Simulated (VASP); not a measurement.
# SiHOF₃: constrained RPA: how the levels kept from screening move one pair's Coulomb integrals

SiHOF₃, molecule in box, 6 atoms in the cell. PBE, constrained RPA for the effective Coulomb interaction; PAW potentials O_GW, Si_GW, F_GW, H_GW (PBE set).

Room added around the molecule (Å): 8; Target states: HOMO and LUMO; Empty bands asked for: 363; Cutoff of the response function (eV): 80.

## Input

INCAR.step1:
```
SYSTEM = SiHOF3
ENCUT = 490
PREC = Accurate
ISMEAR = -1
SIGMA = 0.02
LASPH = .TRUE.
EDIFF = 1E-7
GGA = PE
ALGO = Normal
NELM = 150
LWAVE = .TRUE.
LCHARG = .FALSE.
```

INCAR.step2, as INCAR.step1 but for:
```
- NELM = 150
+ NELM = 40
+ NELMIN = 12
+ NBANDS = 379
+ LOPTICS = .TRUE.
```

INCAR.step3:
```
SYSTEM = SiHOF3
ENCUT = 490
PREC = Accurate
ISMEAR = -1
SIGMA = 0.02
LASPH = .TRUE.
GGA = PE
ALGO = CRPA
NBANDS = 380
ENCUTGW = 80
PRECFOCK = Fast
LOCALIZED_BASIS = BLOCH
LWAVE = .FALSE.
LCHARG = .FALSE.
NTARGET_STATES = 16 17
```

INCAR.step4, as INCAR.step3 but for:
```
+ NCRPA_BANDS = 16 17
```

INCAR.step5 to INCAR.step6 change the same tag again: NCRPA_BANDS = 15 16 17 18, 14 15 16 17 18 19.

KPOINTS:
```
k-points
0
Gamma
  1 1 1
```

POSCAR:
```
SiHOF3
1.0
   10.8300000000      0.0000000000      0.0000000000
    0.0000000000     10.1900000000      0.0000000000
    0.0000000000      0.0000000000     10.9300000000
O Si F H
1 1 3 1
Direct
    0.4516574300      0.6074779200      0.6041491300
    0.4920729500      0.5461334600      0.4750457500
    0.4129409000      0.6008635900      0.3657868200
    0.4789335100      0.3925220800      0.4721180200
    0.6306325000      0.5828851800      0.4532067700
    0.3693675000      0.5956231600      0.6342131800
```

Commands (each step's output is kept before the next begins):
```
cat potpaw_PBE.64/O_GW/POTCAR potpaw_PBE.64/Si_GW/POTCAR potpaw_PBE.64/F_GW/POTCAR potpaw_PBE.64/H_GW/POTCAR > POTCAR
cp INCAR.step1 INCAR
mpirun -np 4 vasp_std > vasp.out
cp INCAR.step2 INCAR
mpirun -np 4 vasp_std > vasp.out
cp INCAR.step3 INCAR
mpirun -np 4 vasp_std > vasp.out
rm WFULL*.tmp
cp INCAR.step4 INCAR
mpirun -np 4 vasp_std > vasp.out
rm WFULL*.tmp
cp INCAR.step5 INCAR
mpirun -np 4 vasp_std > vasp.out
rm WFULL*.tmp
cp INCAR.step6 INCAR
mpirun -np 4 vasp_std > vasp.out
```

## Result

- Smallest screened Coulomb mean in the table (eV): 7.08
- Largest (eV): 7.11

The same integrals with different levels kept from screening:

| Transitions left out of the screening | Number of target states | Screened Coulomb mean (eV) | Screened exchange between states (eV) | Bare exchange between states (eV) |
|---|---|---|---|---|
| nothing | 2 | 7.08 | 0.14 | 0.16 |
| HOMO and LUMO (bands 16 to 17) | 2 | 7.08 | 0.14 | 0.16 |
| HOMO-1 to LUMO+1 (bands 15 to 18) | 2 | 7.09 | 0.14 | 0.16 |
| HOMO-2 to LUMO+2 (bands 14 to 19) | 2 | 7.11 | 0.14 | 0.16 |

Target levels:

| Band | Energy (eV) | Occupation |
|---|---|---|
| 16 | -8.49 | 1.00 |
| 17 | -1.03 | 0.00 |

VASP 6.6.1 took 186 s on 4 cores (AMD EPYC 7R43 (Zen 3)), a shared host.
